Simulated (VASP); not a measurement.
Computed with PBE GGA, VASP's PBE PAW potentials (set 64) (plane waves; VASP).

VASP input:

### POSCAR
```
B
1
    4.4145430792    -2.4499992755     0.0000279648
    4.4145430792     2.4499992755     0.0000279648
    3.0548074594     0.0000000000     4.0198048743
B
12
Direct
  0.0102177525   0.6541468076   0.0102177525
  0.0102177525   0.0102177525   0.6541468076
  0.6541468076   0.0102177525   0.0102177525
  0.9897822475   0.3458531924   0.9897822475
  0.9897822475   0.9897822475   0.3458531924
  0.3458531924   0.9897822475   0.9897822475
  0.2210497994   0.6306951252   0.2210497994
  0.2210497994   0.2210497994   0.6306951252
  0.6306951252   0.2210497994   0.2210497994
  0.7789502006   0.3693048748   0.7789502006
  0.7789502006   0.7789502006   0.3693048748
  0.3693048748   0.7789502006   0.7789502006
```

### KPOINTS
```
Automatic mesh
0
Gamma
6 6 6
0 0 0
```

INCAR:
```
ALGO = Normal
EDIFF = 1E-7
ENCUT = 520
GGA = PE
ISIF = 2
ISMEAR = -5
LASPH = .TRUE.
LCHARG = .TRUE.
LEFG = .TRUE.
LORBIT = 11
LREAL = .FALSE.
LWAVE = .FALSE.
NEDOS = 601
NELM = 100
PREC = Accurate
SYSTEM = B
```

POTCAR, in this order: B (PBE.64 set). Program: vasp_std.

Output of the run:

File OSZICAR:
```
       N       E                     dE             d eps       ncg     rms          rms(c)
DAV:   1     0.864515119293E+02    0.86452E+02   -0.17135E+04  1600   0.132E+03
DAV:   2    -0.789510422685E+02   -0.16540E+03   -0.15951E+03  2121   0.240E+02
DAV:   3    -0.850182670105E+02   -0.60672E+01   -0.60236E+01  2143   0.433E+01
DAV:   4    -0.850753609039E+02   -0.57094E-01   -0.57031E-01  2000   0.461E+00
DAV:   5    -0.850761840323E+02   -0.82313E-03   -0.82276E-03  2131   0.510E-01    0.112E+01
DAV:   6    -0.812915585692E+02    0.37846E+01   -0.56118E+00  1909   0.127E+01    0.619E+00
DAV:   7    -0.804903030109E+02    0.80126E+00   -0.25085E+00  2020   0.836E+00    0.207E+00
DAV:   8    -0.804580175183E+02    0.32285E-01   -0.31335E-01  1891   0.326E+00    0.471E-01
DAV:   9    -0.804583324511E+02   -0.31493E-03   -0.31033E-02  1946   0.107E+00    0.160E-01
DAV:  10    -0.804586585407E+02   -0.32609E-03   -0.43018E-03  1868   0.394E-01    0.357E-02
DAV:  11    -0.804587248321E+02   -0.66291E-04   -0.26153E-04  2123   0.100E-01    0.206E-02
DAV:  12    -0.804587007278E+02    0.24104E-04   -0.15465E-04  1934   0.690E-02    0.667E-03
DAV:  13    -0.804587073901E+02   -0.66624E-05   -0.17241E-05  1894   0.247E-02    0.284E-03
DAV:  14    -0.804587077688E+02   -0.37872E-06   -0.20103E-06  2075   0.787E-03    0.668E-04
DAV:  15    -0.804587078514E+02   -0.82571E-07   -0.16518E-07  1360   0.255E-03
   1 F= -.80458708E+02 E0= -.80458708E+02  d E =0.000000E+00
```

**OUTCAR**
```
------------------------ aborting loop because EDIFF is reached ----------------------------------------
  FORCE on cell =-STRESS in cart. coord.  units (eV):
  Direction    XX          YY          ZZ          XY          YZ          ZX
  --------------------------------------------------------------------------------------
  Total        0.0061014     -0.0236732     -0.0202664      0.0000000      0.0000000      0.0100716
  in kB        0.1124225     -0.4361980     -0.3734244      0.0000000      0.0000000      0.1855771
  external PRESSURE =      -0.2324000 kB  Pullay stress =       0.0000000 kB
  volume of cell :       86.95
      direct lattice vectors                 reciprocal lattice vectors
     4.414543079 -2.449999276  0.000027965     0.113262550 -0.204081693 -0.086072656
     4.414543079  2.449999276  0.000027965     0.113262550  0.204081693 -0.086072656
     3.054807459  0.000000000  4.019804874    -0.000001576  0.000000000  0.248769491
 POSITION                                       TOTAL-FORCE (eV/Angst)
 -----------------------------------------------------------------------------------
      2.96408      1.57763      0.04109        -0.008645     -0.016506      0.007136
      2.08851      0.00000      2.62954         0.000516     -0.000000     -0.019946
      2.96408     -1.57763      0.04109        -0.008645      0.016506      0.007136
      8.91981     -1.57763      3.97877         0.008645      0.016506     -0.007136
      9.79539      0.00000      1.39032        -0.000516     -0.000000      0.019946
      8.91981      1.57763      3.97877         0.008645     -0.016506     -0.007136
      4.43533      1.00363      0.88860        -0.007984     -0.008401      0.002420
      3.87832      0.00000      2.53528        -0.003321     -0.000000     -0.011364
      4.43533     -1.00363      0.88860        -0.007984      0.008401      0.002420
      7.44856     -1.00363      3.13126         0.007984      0.008401     -0.002420
      8.00557      0.00000      1.48458         0.003321     -0.000000      0.011364
      7.44856      1.00363      3.13126         0.007984     -0.008401     -0.002420
 -----------------------------------------------------------------------------------
    total drift:                               -0.000000     -0.000000     -0.000000
  FREE ENERGIE OF THE ION-ELECTRON SYSTEM (eV)
  ---------------------------------------------------
  free  energy   TOTEN  =       -80.4587078514 eV

  energy  without entropy=      -80.4587078514  energy(sigma->0) =      -80.45870785

 total charge

# of ion       s       p       d       tot
------------------------------------------
    1        0.707   1.400   0.000   2.107
    2        0.707   1.400   0.000   2.107
    3        0.707   1.400   0.000   2.107
    4        0.707   1.400   0.000   2.107
    5        0.707   1.400   0.000   2.107
    6        0.707   1.400   0.000   2.107
    7        0.657   1.289   0.000   1.946
    8        0.657   1.289   0.000   1.946
    9        0.657   1.289   0.000   1.946
   10        0.657   1.289   0.000   1.946
   11        0.657   1.289   0.000   1.946
   12        0.657   1.289   0.000   1.946
--------------------------------------------------
tot          8.185  16.133   0.000  24.319

 Electric field gradients after diagonalization (V/A^2)
 (convention: |V_zz| > |V_xx| > |V_yy|)
----------------------------------------------------------------------
 ion       V_xx      V_yy      V_zz     asymmetry (V_yy - V_xx)/ V_zz
----------------------------------------------------------------------
   1      10.020     6.702   -16.722       0.198
   2      10.020     6.702   -16.722       0.198
   3      10.020     6.702   -16.722       0.198
   4      10.020     6.702   -16.722       0.198
   5      10.020     6.702   -16.722       0.198
   6      10.020     6.702   -16.722       0.198
   7      -5.893    -2.475     8.368       0.408
   8      -5.893    -2.475     8.368       0.408
   9      -5.893    -2.475     8.368       0.408
  10      -5.893    -2.475     8.368       0.408
  11      -5.893    -2.475     8.368       0.408
  12      -5.893    -2.475     8.368       0.408
```
(Selected blocks of OUTCAR.)

The compound is B in the alpha structure. It was relaxed first.
